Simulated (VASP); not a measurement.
Method: LDA (Ceperley-Alder, Perdew-Zunger), VASP's LDA PAW potentials (set 64) (plane waves; VASP 6.6.1).

A VASP calculation is set up with these files.

INCAR:
```
SYSTEM  =  ZrSe2
PREC  =  Accurate; ENCUT  =  300; LREAL  =  .FALSE.
LASPH  =  .TRUE.
EDIFF  =  1E-6; NELM  =  100; ALGO  =  Normal
LMAXMIX  =  4
ISMEAR  =  -1; SIGMA  =  0.01
ISIF  =  2
LWAVE  =  .FALSE.; LCHARG  =  .FALSE.
```

File KPOINTS:
```
Automatic mesh
0
Gamma
7 7 4
0 0 0
```

POSCAR:
```
ZrSe2
3.770
  0.5000000000  -0.8660254642   0.0000000000
  0.5000000000   0.8660254642   0.0000000000
  0.0000000000   0.0000000000   1.6286472149
Zr Se
1 2
Cart
 -0.0008115000  -0.0001567506  -0.0004837082
  0.4975905000   0.2816947008   0.4327055066
  0.5032205000  -0.2815388162   1.1964254164
```

POTCAR, in this order: Zr_sv Se (LDA.64 set). Program: vasp_std.

The run wrote:

**OSZICAR**
```
       N       E                     dE             d eps       ncg     rms          rms(c)
DAV:   1     0.112677639171E+03    0.11268E+03   -0.89088E+03  3280   0.906E+02
DAV:   2    -0.176334609136E+02   -0.13031E+03   -0.12838E+03  4320   0.242E+02
DAV:   3    -0.231663825112E+02   -0.55329E+01   -0.54934E+01  5272   0.473E+01
DAV:   4    -0.232581609615E+02   -0.91778E-01   -0.91759E-01  4320   0.567E+00
DAV:   5    -0.232606250642E+02   -0.24641E-02   -0.24640E-02  4808   0.657E-01    0.130E+01
DAV:   6    -0.216671746378E+02    0.15935E+01   -0.84786E+00  3872   0.144E+01    0.539E+00
DAV:   7    -0.215742280700E+02    0.92947E-01   -0.56640E-01  3624   0.425E+00    0.260E+00
DAV:   8    -0.215550825439E+02    0.19146E-01   -0.11158E-01  4552   0.190E+00    0.488E-01
DAV:   9    -0.215542413714E+02    0.84117E-03   -0.91576E-03  4096   0.755E-01    0.207E-01
DAV:  10    -0.215542142926E+02    0.27079E-04   -0.87628E-04  4888   0.202E-01    0.839E-02
DAV:  11    -0.215541846234E+02    0.29669E-04   -0.15695E-04  4032   0.625E-02    0.213E-02
DAV:  12    -0.215541841807E+02    0.44267E-06   -0.18033E-05  3928   0.246E-02    0.396E-03
DAV:  13    -0.215541839921E+02    0.18866E-06   -0.29521E-06  2896   0.787E-03
   1 F= -.21554184E+02 E0= -.21554124E+02  d E =-.120116E-03
```

OUTCAR:
```
------------------------ aborting loop because EDIFF is reached ----------------------------------------
  FORCE on cell =-STRESS in cart. coord.  units (eV):
  Direction    XX          YY          ZZ          XY          YZ          ZX
  --------------------------------------------------------------------------------------
  Total       -2.2990280     -2.5164036     -2.8518824      0.0458200      0.3920256      0.1678071
  in kB      -48.7386066    -53.3468943    -60.4589303      0.9713675      8.3108082      3.5574534
  external PRESSURE =     -54.1814771 kB  Pullay stress =       0.0000000 kB
  volume of cell :       75.58
      direct lattice vectors                 reciprocal lattice vectors
     1.885000000 -3.264916000  0.000000000     0.265251989 -0.153143297  0.000000000
     1.885000000  3.264916000  0.000000000     0.265251989  0.153143297  0.000000000
     0.000000000  0.000000000  6.140000000     0.000000000  0.000000000  0.162866450
  FREE ENERGIE OF THE ION-ELECTRON SYSTEM (eV)
  ---------------------------------------------------
  free  energy   TOTEN  =       -21.5541839921 eV

  energy  without entropy=      -21.5540638760  energy(sigma->0) =      -21.55412393
```
(Selected blocks of OUTCAR.)

At this cut-off the stress carries a Pulay error, which pulls relaxed volumes low.

The structure is a typed ZrSe2 crystal (P-3m1). The cell was not relaxed at this level, atoms are displaced from their ideal sites.
